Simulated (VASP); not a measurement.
Method: modified Becke-Johnson potential (mBJ), VASP's LDA PAW potentials (set 64) (plane waves; VASP).

Input for VASP

**KPOINTS_OPT**
```
k-points along high-symmetry lines
15
Line-mode
Reciprocal
  0.000000   0.000000   0.000000 ! GAMMA
  0.500000   0.500000   0.000000 ! S

  0.000000   0.000000   0.000000 ! GAMMA
  0.000000   0.000000   0.500000 ! Z

  0.000000   0.000000   0.000000 ! GAMMA
  0.500000   0.000000   0.000000 ! X

  0.000000   0.000000   0.000000 ! GAMMA
  0.000000   0.500000   0.000000 ! Y

  0.000000   0.000000   0.000000 ! GAMMA
  0.500000   0.000000   0.500000 ! U

  0.000000   0.000000   0.000000 ! GAMMA
  0.000000   0.500000   0.500000 ! T

  0.500000   0.500000   0.000000 ! S
  0.500000   0.500000   0.500000 ! R

  0.000000   0.000000   0.500000 ! Z
  0.500000   0.500000   0.500000 ! R
```

File KPOINTS:
```
Regular mesh
0
Gamma
  6 8 8
0 0 0
```

### INCAR
```
ALGO  =  Normal
EDIFF  =  1E-6
ENCUT  =  400
ISIF  =  0
ISMEAR  =  0
LASPH  =  .TRUE.
LCHARG  =  .FALSE.
LMAXMIX  =  4
LMIXTAU  =  .TRUE.
LORBIT  =  11
LREAL  =  .FALSE.
LWAVE  =  .FALSE.
METAGGA  =  MBJ
NELM  =  200
PREC  =  Accurate
SIGMA  =  0.05
SYSTEM  =  Ge
```

POSCAR:
```
Ge
5.6684760
  1.0000000361   0.0000000000   0.0000000000
  0.0000000000   0.7085776981   0.0000000000
  0.0000000000   0.0000000000   0.6990847615
Ge
4
Cartesian
  0.9989916901   0.0000000000   0.0000000000
  0.2510083551   0.0000000000   0.3495423807
  0.4989916720   0.3542888491   0.3495423807
  0.7510083731   0.3542888491   0.0000000000
```

POTCAR, in this order: Ge_d (LDA.64 set). Program: vasp_std. Read from the step before: WAVECAR.

The resulting files:

OSZICAR:
```
       N       E                     dE             d eps       ncg     rms          rms(c)
DAV:   1    -0.961237221323E+02   -0.96124E+02   -0.66441E+00  8292   0.334E+01    0.249E+00
DAV:   2    -0.962758169436E+02   -0.15209E+00   -0.30197E+00  6626   0.110E+01    0.205E+00
DAV:   3    -0.954087186283E+02    0.86710E+00   -0.26048E-01  7540   0.411E+00    0.132E+00
DAV:   4    -0.942501193565E+02    0.11586E+01   -0.28963E-01  6722   0.306E+00    0.394E-01
DAV:   5    -0.939768198268E+02    0.27330E+00   -0.25709E-01  6698   0.319E+00    0.213E-01
DAV:   6    -0.938028797422E+02    0.17394E+00   -0.75144E-02  6611   0.121E+00    0.743E-02
DAV:   7    -0.937271266102E+02    0.75753E-01   -0.36843E-03  8791   0.319E-01    0.328E-02
DAV:   8    -0.937041758430E+02    0.22951E-01   -0.23433E-03  7719   0.164E-01    0.186E-02
DAV:   9    -0.937168177621E+02   -0.12642E-01   -0.23586E-04  8538   0.196E-01    0.105E-02
DAV:  10    -0.937051350163E+02    0.11683E-01   -0.16450E-04  6930   0.534E-02    0.698E-03
DAV:  11    -0.937138520618E+02   -0.87170E-02   -0.29085E-05  5276   0.243E-02    0.258E-03
DAV:  12    -0.937133162228E+02    0.53584E-03   -0.10969E-06  5018   0.114E-02    0.186E-03
DAV:  13    -0.937135301562E+02   -0.21393E-03   -0.19518E-06  4977   0.751E-03    0.102E-03
DAV:  14    -0.937148325229E+02   -0.13024E-02   -0.39572E-07  4172   0.452E-03    0.723E-04
DAV:  15    -0.937150047022E+02   -0.17218E-03   -0.12684E-07  3487   0.265E-03    0.678E-04
DAV:  16    -0.937152977362E+02   -0.29303E-03   -0.27678E-08  3438   0.117E-03    0.477E-04
DAV:  17    -0.937156425447E+02   -0.34481E-03   -0.14395E-08  3388   0.122E-03    0.241E-04
DAV:  18    -0.937159110055E+02   -0.26846E-03   -0.80647E-09  3380   0.791E-04    0.557E-05
DAV:  19    -0.937159970887E+02   -0.86083E-04   -0.56473E-09  3359   0.609E-04    0.351E-05
DAV:  20    -0.937159882477E+02    0.88410E-05   -0.28415E-09  3375   0.404E-04    0.371E-05
DAV:  21    -0.937159954440E+02   -0.71964E-05   -0.12228E-09  3358   0.288E-04    0.378E-05
DAV:  22    -0.937160156869E+02   -0.20243E-04   -0.49730E-10  3372   0.154E-04    0.280E-05
DAV:  23    -0.937160313020E+02   -0.15615E-04   -0.17443E-10  3371   0.923E-05    0.212E-05
DAV:  24    -0.937160510399E+02   -0.19738E-04   -0.89417E-11  3372   0.664E-05    0.882E-06
DAV:  25    -0.937160572877E+02   -0.62478E-05   -0.42843E-11  3371   0.418E-05    0.541E-06
DAV:  26    -0.937160612538E+02   -0.39660E-05   -0.66706E-12  3372   0.260E-05    0.204E-06
DAV:  27    -0.937160626940E+02   -0.14402E-05   -0.72981E-12  3371   0.170E-05    0.528E-07
DAV:  28    -0.937160635974E+02   -0.90339E-06   -0.17655E-12  3372   0.905E-06
   1 F= -.93716064E+02 E0= -.93716064E+02  d E =-.871068E-11
       N       E                     dE             ncg
       N       E                     dE             ncg
```

File OUTCAR:
```
------------------------ aborting loop because EDIFF is reached ----------------------------------------
  volume of cell :       90.22
      direct lattice vectors                 reciprocal lattice vectors
     5.668476205  0.000000000  0.000000000     0.176414254  0.000000000  0.000000000
     0.000000000  4.016555676  0.000000000     0.000000000  0.248969535  0.000000000
     0.000000000  0.000000000  3.962745192     0.000000000  0.000000000  0.252350316
 POSITION                                       TOTAL-FORCE (eV/Angst)
 -----------------------------------------------------------------------------------
      5.66276      0.00000      0.00000         0.171122      0.000000     -0.000000
      1.42283      0.00000      1.98137        -0.171122      0.000000      0.000000
      2.82852      2.00828      1.98137         0.171122     -0.000000     -0.000000
      4.25707      2.00828      0.00000        -0.171122      0.000000      0.000000
 -----------------------------------------------------------------------------------
    total drift:                               -0.000000      0.000000      0.000000
  FREE ENERGIE OF THE ION-ELECTRON SYSTEM (eV)
  ---------------------------------------------------
  free  energy   TOTEN  =       -93.7160635974 eV

  energy  without entropy=      -93.7160635974  energy(sigma->0) =      -93.71606360

     CMBJ =    1.0000

     CMBJA=   -0.0120

     CMBJB=    1.0230

     CMBJE=    0.5000

    CMBJ =    1.2160

 total charge

# of ion       s       p       d       tot
------------------------------------------
    1        1.006   1.264  10.021  12.291
    2        1.006   1.264  10.021  12.291
    3        1.006   1.264  10.021  12.291
    4        1.006   1.264  10.021  12.291
--------------------------------------------------
tot          4.024   5.056  40.083  49.164
```
(Selected blocks of OUTCAR.)

OUTCAR:
```
 val. band max:        5.1782456783   @ k =   0.0000   0.0000   0.0000

 cond. band min:       5.7734503736   @ k =   0.5000   0.0000   0.5000


 Fermi energy:         5.3779187301

 k-point     1 :       0.0000    0.0000    0.0000
  band No.  band energies     occupation
      1     -20.2399      2.00000
      2     -20.2327      2.00000
      3     -20.2085      2.00000
      4     -20.2012      2.00000
      5     -20.1979      2.00000
      6     -20.1386      2.00000
      7     -20.1376      2.00000
      8     -20.1359      2.00000
      9     -20.1350      2.00000
     10     -20.0266      2.00000
     11     -20.0260      2.00000
     12     -19.9848      2.00000
     13     -19.9770      2.00000
     14     -19.9612      2.00000
     15     -19.9573      2.00000
     16     -19.9517      2.00000
     17     -19.9223      2.00000
     18     -19.9216      2.00000
     19     -19.9072      2.00000
     20     -19.9017      2.00000
     21      -7.5175      2.00000
     22      -3.6430      2.00000
     23      -3.5906      2.00000
     24       2.0380      2.00000
     25       2.2077      2.00000
     26       5.0379      2.00000
     27       5.0692      2.00000
     28       5.1782      2.00000
     29       5.9227      0.00000
     30       6.2456      0.00000
     31       6.4632      0.00000
     32       7.8511      0.00000
     33       7.9483      0.00000

 k-point     2 :       0.1667    0.0000    0.0000
  band No.  band energies     occupation
      1     -20.2380      2.00000
      2     -20.2307      2.00000
      3     -20.2109      2.00000
      4     -20.2024      2.00000
      5     -20.2007      2.00000
      6     -20.1651      2.00000
      7     -20.1312      2.00000
      8     -20.1277      2.00000
      9     -20.1056      2.00000
     10     -20.0539      2.00000
     11     -20.0128      2.00000
     12     -19.9989      2.00000
     13     -19.9706      2.00000
     14     -19.9571      2.00000
     15     -19.9530      2.00000
...
```

mBJ is a potential without an energy functional, so only the levels count.

The compound is Ge in the diamond structure. This cell is a film held at an in-plane strain of +1 % and +1 %.
